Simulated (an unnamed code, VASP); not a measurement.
**One calculation of CdAs2C, two programs**

Contents of POSCAR:

```
CdAs2C
1.0
    3.0347231250      0.0000000000      0.0000000000
   -1.5173615625      2.6281473197      0.0000000000
    0.0000000000      0.0000000000      9.2478951924
Cd C As
1 1 2
Direct
    0.3333333333      0.6666666667      0.0836712379
    0.6666666667      0.3333333333      0.5175188555
    0.3333333333      0.6666666667      0.4176921165
    0.6666666667      0.3333333333      0.7311177900
```

The input INCAR.step1:

```
  PREC = Accurate
  ENCUT = 520
  ISMEAR = -1
  SIGMA = 0.02
  LREAL = F
  LASPH = T
  NELM = 100
  NBANDS = 21
  GGA = PE
  ALGO = Normal
  EDIFF = 1E-4
  LWAVE = T
  LCHARG = F
```

File INCAR.step2:

```
  PREC = Accurate
  ENCUT = 520
  EDIFF = 1E-6
  ISMEAR = -1
  SIGMA = 0.02
  LREAL = F
  LASPH = T
  NELM = 100
  ALGO = Normal
  ISIF = 2
  LWAVE = F
  LCHARG = T
  METAGGA = R2SCAN
  LMIXTAU = T
  LELF = T
  LVHAR = T
  NBANDS = 21
  ISTART = 1
```

The input KPOINTS:

```
Automatic mesh
0
Gamma
  6 6 2
```

Input for the unnamed code:

```yaml
crystal:
  lattice:
    - [3.034723125, 0.0, 0.0]
    - [-1.5173615625, 2.6281473197, 0.0]
    - [0.0, 0.0, 9.2478951924]
  atoms:
    - { symbol: Cd, position: [0.3333333333, 0.6666666667, 0.0836712379] }
    - { symbol: C, position: [0.6666666667, 0.3333333333, 0.5175188555] }
    - { symbol: As, position: [0.3333333333, 0.6666666667, 0.4176921165] }
    - { symbol: As, position: [0.6666666667, 0.3333333333, 0.73111779] }
kpoints:
  mp_grid: { grid: [6, 6, 2] }
hamiltonian:
  xc: r2scan
scf:
  occupations: { method: fermi_dirac, width: 0.02 }
  n_extra_bands: 5
output:
  forces: true
  stress: true
  eigenvalues: true
```

The cell was built by a generator and needn't be a form met in nature.

Alike in both runs: task single point; functional r2SCAN; k mesh 6 × 6 × 2; occupations fermi-dirac, width 0.02 eV; no spin polarisation.

```csv
,VASP,unnamed code
version,VASP 6.6.1,unnamed code
potentials or method,"VASP PAW PBE potentials, release 64 (Cd, C, As)","plane waves, PAW"
plane-wave cutoff (eV),520,500
valence electrons in the cell,26,54
```

|  | VASP | unnamed code | unnamed code less VASP |
| --- | --- | --- | --- |
| pressure (GPa) | 0.8 | 0.6 | -0.23 |
| largest component of the traceless stress (GPa) | 0.37 | 0.45 | +0.081 |
| rms of the force components (eV/Å) | 0.028 | 0.034 | +0.0055 |

Atom by atom the forces differ by 0.024 eV/Å (rms over components). The two sets of potentials don't hold the same shells in valence.

Caveats: the k mesh is coarse (spacing up to 0.40 Å⁻¹), so the values aren't converged; the PAW data sets were made with another functional, which shifts forces and pressure a little (VASP).

Time and hardware:

|  | unnamed code | VASP |
| --- | --- | --- |
| wall time | 4.8 s | not given |
| run on | 4 threads | 1 core |
| processor | not recorded | Intel Xeon Platinum 8175M (Skylake/Cascade Lake) |
| launch command | `dft run input.yaml --threads 4 --pin off --max-ram 3686MiB --backend cpu --events-out ev --progress --plain --runs-dir out` | `mpirun -np 1 vasp_std > vasp.out` |

Each time is that of a single run on a host shared with other jobs, which can slow it. A time includes anything else that the run computed. The unnamed code was a development build. These times show the scale of the cost.
